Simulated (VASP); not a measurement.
All values below come from vdW-DF2, VASP's PBE PAW potentials (set 64) (plane waves; VASP).

The input files of a VASP run:

**INCAR**
```
SYSTEM = Sn
PREC = Accurate
ENCUT = 520
EDIFF = 1E-7
NELM = 100
ALGO = Normal
LREAL = .FALSE.
LASPH = .TRUE.
ISMEAR = -5
GGA = ML
ZAB_VDW = -1.8867
LUSE_VDW = .TRUE.
AGGAC = 0.0
LMAXMIX = 4
LWAVE = .FALSE.
LCHARG = .TRUE.
LORBIT = 11
NEDOS = 601
ISIF = 2
```

POSCAR:
```
Sn
1
   -0.0000000000     3.4400126288     3.4400126288
    3.4400126288     0.0000000000     3.4400126288
    3.4400126288     3.4400126288    -0.0000000000
Sn
2
Direct
  1.0000000000   0.0000000000   0.0000000000
  0.2500000000   0.2500000000   0.2500000000
```

**KPOINTS**
```
Automatic mesh
0
Gamma
 10 10 10
0 0 0
```

POTCAR, in this order: Sn_d (PBE.64 set). Program: vasp_std.

The run wrote:

OSZICAR:
```
       N       E                     dE             d eps       ncg     rms          rms(c)
DAV:   1     0.211287753975E+03    0.21129E+03   -0.14863E+04  1694   0.208E+03
DAV:   2     0.190652565897E+02   -0.19222E+03   -0.19066E+03  1700   0.430E+02
DAV:   3    -0.172410571000E+00   -0.19238E+02   -0.19151E+02  1958   0.146E+02
DAV:   4    -0.829273714921E+00   -0.65686E+00   -0.65629E+00  1866   0.288E+01
DAV:   5    -0.856620403071E+00   -0.27347E-01   -0.27373E-01  2288   0.550E+00    0.222E+00
DAV:   6    -0.810478758900E+00    0.46142E-01   -0.43257E-02  1768   0.214E+00    0.129E+00
DAV:   7    -0.784864644704E+00    0.25614E-01   -0.95435E-02  1776   0.250E+00    0.172E-01
DAV:   8    -0.785218896791E+00   -0.35425E-03   -0.39148E-03  2010   0.736E-01    0.592E-02
DAV:   9    -0.785275291102E+00   -0.56394E-04   -0.42689E-04  2150   0.168E-01    0.138E-02
DAV:  10    -0.785256197483E+00    0.19094E-04   -0.20291E-05  1858   0.554E-02    0.515E-03
DAV:  11    -0.785252052963E+00    0.41445E-05   -0.28992E-06  1770   0.156E-02    0.111E-03
DAV:  12    -0.785252478474E+00   -0.42551E-06   -0.29692E-07  1668   0.515E-03    0.284E-04
DAV:  13    -0.785252211758E+00    0.26672E-06   -0.20360E-08   862   0.173E-03    0.146E-04
DAV:  14    -0.785252236160E+00   -0.24402E-07   -0.84134E-09   858   0.139E-03
   1 F= -.78525224E+00 E0= -.78525224E+00  d E =0.000000E+00
```

OUTCAR:
```
------------------------ aborting loop because EDIFF is reached ----------------------------------------
  FORCE on cell =-STRESS in cart. coord.  units (eV):
  Direction    XX          YY          ZZ          XY          YZ          ZX
  --------------------------------------------------------------------------------------
  Total       -0.0894796     -0.0894796     -0.0894796      0.0000000      0.0000000      0.0000000
  in kB       -1.7608579     -1.7608579     -1.7608579      0.0000000      0.0000000      0.0000000
  external PRESSURE =      -1.7608579 kB  Pullay stress =       0.0000000 kB
  volume of cell :       81.42
      direct lattice vectors                 reciprocal lattice vectors
     0.000000000  3.440012629  3.440012629    -0.145348304  0.145348304  0.145348304
     3.440012629  0.000000000  3.440012629     0.145348304 -0.145348304  0.145348304
     3.440012629  3.440012629  0.000000000     0.145348304  0.145348304 -0.145348304
 POSITION                                       TOTAL-FORCE (eV/Angst)
 -----------------------------------------------------------------------------------
      0.00000      0.00000      0.00000         0.000000      0.000000     -0.000000
      1.72001      1.72001      1.72001        -0.000000     -0.000000      0.000000
 -----------------------------------------------------------------------------------
    total drift:                                0.000000      0.000000      0.000000
  FREE ENERGIE OF THE ION-ELECTRON SYSTEM (eV)
  ---------------------------------------------------
  free  energy   TOTEN  =        -0.7852522362 eV

  energy  without entropy=       -0.7852522362  energy(sigma->0) =       -0.78525224

 total charge

# of ion       s       p       d       tot
------------------------------------------
    1        1.212   1.057   9.953  12.222
    2        1.212   1.057   9.953  12.222
--------------------------------------------------
tot          2.423   2.115  19.905  24.443
```
(Selected blocks of OUTCAR.)

For a metal the tetrahedron method with Blöchl corrections gives inexact stress and forces.

The compound is Sn in the diamond structure, grey tin, stable below 13 °C. It was relaxed first, which changed the volume by +19 %.
